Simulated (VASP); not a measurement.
Input:

```
C
1.0
    0.00000     1.78159     1.78159
    1.78159     0.00000     1.78159
    1.78159     1.78159     0.00000
C
2
Direct
  0.00000   0.00000   0.00000
  0.25000   0.25000   0.25000
```

Level of theory: r2SCAN meta-GGA, VASP's PBE PAW potentials (set 64) (plane waves; VASP). Run with 600 eV cut-off, 14×14×14 Γ-centred mesh, Gaussian smearing of 0.050 eV, potentials C.

Stress in GPa, positive for a compressed cell; the cube axes lie along x, y and z, and the ions stay on their sites.

```tsv
strain	σxx	σyy	σzz
none	-0.76	-0.76	-0.76
εxx = +0.5 %, εyy = +0.5 %	-6.77	-6.77	-1.93
εxx = -0.5 %, εyy = -0.5 %	5.50	5.50	0.47
εxx = +1.0 %, εyy = +1.0 %	-12.54	-12.54	-3.02
εxx = -1.0 %, εyy = -1.0 %	12.03	12.03	1.77
εxx = +1.5 %, εyy = +1.5 %	-18.07	-18.07	-4.07
εxx = -1.5 %, εyy = -1.5 %	18.82	18.82	3.14
εxx = +2.0 %, εyy = +2.0 %	-23.37	-23.37	-5.05
εxx = -2.0 %, εyy = -2.0 %	25.90	25.90	4.59
```

Task: Fit C11 and C12 to these rows, and predict the stress for εxx = +3.0 %, εyy = +3.0 %.

Result: Least squares on Δσ_i = −C11 ε_i − C12 (ε_j + ε_k) over all components shown gives C11 = 1110 GPa and C12 = 120 GPa, and so σxx, σyy, σzz = -37.68, -37.68, -7.98 GPa. The run gave -33.32, -33.32, -6.85 GPa; the difference holds the non-linear terms and numerical noise.

Left out are shears, moved atoms, failed runs and, from the fit, strains over 2.5 %.

The compound is C in the diamond structure.
